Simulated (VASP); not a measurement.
These are PBEsol GGA, VASP's PBE PAW potentials (set 64) (plane waves; VASP 6.6.1) values and carry that method's errors.

VASP ran on this input.

File KPOINTS:
```
Automatic mesh
0
Gamma
6 6 6
0 0 0
```

File POSCAR:
```
TlCl
1.0
  3.7865027979   0.0000000000   0.0000000000
  0.0000000000   3.7676644755   0.0000000000
  0.0000000000   0.0000000000   3.7865027979
Tl Cl
1 1
Direct
  0.0000000000   0.0000000000   0.0000000000
  0.5000000000   0.5000000000   0.5000000000
```

INCAR:
```
ALGO = Normal
EDIFF = 1E-7
EDIFFG = -0.01
ENCUT = 480
GGA = PS
IBRION = 2
ISIF = 2
ISMEAR = 0
LASPH = T
LCHARG = F
LMAXMIX = 4
LREAL = F
LWAVE = F
NELM = 100
NSW = 30
PREC = Accurate
SIGMA = 0.05
SYSTEM = TlCl
```

POTCAR, in this order: Tl_d Cl (PBE.64 set). Program: vasp_std.

Output of the run:

### OSZICAR
```
       N       E                     dE             d eps       ncg     rms          rms(c)
DAV:   1     0.947276932878E+02    0.94728E+02   -0.98385E+03  1168   0.119E+03
DAV:   2    -0.310875538154E+01   -0.97836E+02   -0.94515E+02  1414   0.248E+02
DAV:   3    -0.675131157128E+01   -0.36426E+01   -0.36357E+01  1240   0.444E+01
DAV:   4    -0.677759243805E+01   -0.26281E-01   -0.26279E-01  1342   0.450E+00
DAV:   5    -0.677793737069E+01   -0.34493E-03   -0.34493E-03  1300   0.496E-01    0.348E+00
DAV:   6    -0.649151062732E+01    0.28643E+00   -0.58972E-01  1276   0.482E+00    0.215E+00
DAV:   7    -0.647083765160E+01    0.20673E-01   -0.10420E-01  1180   0.182E+00    0.123E+00
DAV:   8    -0.646867074329E+01    0.21669E-02   -0.15179E-02  1234   0.100E+00    0.197E-01
DAV:   9    -0.646844176657E+01    0.22898E-03   -0.13326E-03  1292   0.231E-01    0.799E-02
DAV:  10    -0.646853205430E+01   -0.90288E-04   -0.20852E-04  1162   0.932E-02    0.245E-02
DAV:  11    -0.646852906304E+01    0.29913E-05   -0.97774E-06  1370   0.242E-02    0.112E-02
DAV:  12    -0.646852903625E+01    0.26783E-07   -0.20027E-06  1180   0.114E-02    0.258E-03
DAV:  13    -0.646852906730E+01   -0.31048E-07   -0.34534E-07  1102   0.359E-03
   1 F= -.64685291E+01 E0= -.64685291E+01  d E =-.646853E+01
```

File OUTCAR:
```
------------------------ aborting loop because EDIFF is reached ----------------------------------------
  FORCE on cell =-STRESS in cart. coord.  units (eV):
  Direction    XX          YY          ZZ          XY          YZ          ZX
  --------------------------------------------------------------------------------------
  Total       -0.1201972     -0.0754182     -0.1201972      0.0000000     -0.0000000      0.0000000
  in kB       -3.5649730     -2.2368554     -3.5649730      0.0000000     -0.0000000      0.0000000
  external PRESSURE =      -3.1222671 kB  Pullay stress =       0.0000000 kB
  volume of cell :       54.02
      direct lattice vectors                 reciprocal lattice vectors
     3.786502798  0.000000000  0.000000000     0.264095936  0.000000000  0.000000000
     0.000000000  3.767664476  0.000000000     0.000000000  0.265416416  0.000000000
     0.000000000  0.000000000  3.786502798     0.000000000  0.000000000  0.264095936
  FREE ENERGIE OF THE ION-ELECTRON SYSTEM (eV)
  ---------------------------------------------------
  free  energy   TOTEN  =        -6.4685290673 eV

  energy  without entropy=       -6.4685290673  energy(sigma->0) =       -6.46852907

 reached required accuracy - stopping structural energy minimisation
```
(Selected blocks of OUTCAR.)

OUTCAR:
```
 val. band max:        3.0971771196   @ k =   0.5000   0.0000   0.0000

 cond. band min:       4.8968484090   @ k =   0.0000   0.5000   0.0000


 Fermi energy:         3.3074002313

 k-point     1 :       0.0000    0.0000    0.0000
  band No.  band energies     occupation
      1     -10.9515      2.00000
      2      -6.9138      2.00000
      3      -6.9066      2.00000
      4      -6.6298      2.00000
      5      -6.6295      2.00000
      6      -6.6295      2.00000
      7      -1.6475      2.00000
      8       1.3344      2.00000
      9       1.3344      2.00000
     10       1.3711      2.00000
     11      10.6286      0.00000
     12      10.6721      0.00000
     13      10.9745      0.00000
     14      10.9850      0.00000

 k-point     2 :       0.1667    0.0000    0.0000
  band No.  band energies     occupation
      1     -10.8818      2.00000
      2      -6.9078      2.00000
      3      -6.8591      2.00000
      4      -6.6542      2.00000
      5      -6.6537      2.00000
      6      -6.6273      2.00000
      7      -1.9449      2.00000
      8       1.4496      2.00000
      9       1.4840      2.00000
     10       1.6062      2.00000
     11       8.6653      0.00000
     12      10.6018      0.00000
     13      10.6731      0.00000
     14      10.8218      0.00000

 k-point     3 :       0.3333    0.0000    0.0000
  band No.  band energies     occupation
      1     -10.7341      2.00000
      2      -6.8987      2.00000
      3      -6.7672      2.00000
      4      -6.7024      2.00000
      5      -6.7013      2.00000
      6      -6.6229      2.00000
      7      -2.4723      2.00000
      8       1.6943      2.00000
      9       1.7236      2.00000
     10       2.3508      2.00000
     11       6.2925      0.00000
     12       9.8756      0.00000
     13       9.9637      0.00000
     14      11.2418      0.00000

 k-point     4 :       0.5000    0.0000    0.0000
  band No.  band energies     occupation
...
```

Unless said otherwise, spin-orbit coupling is left out, though it shifts the bands of the heavy elements here.

The compound is TlCl in the CsCl type structure. This cell was strained or had an atom moved on purpose.
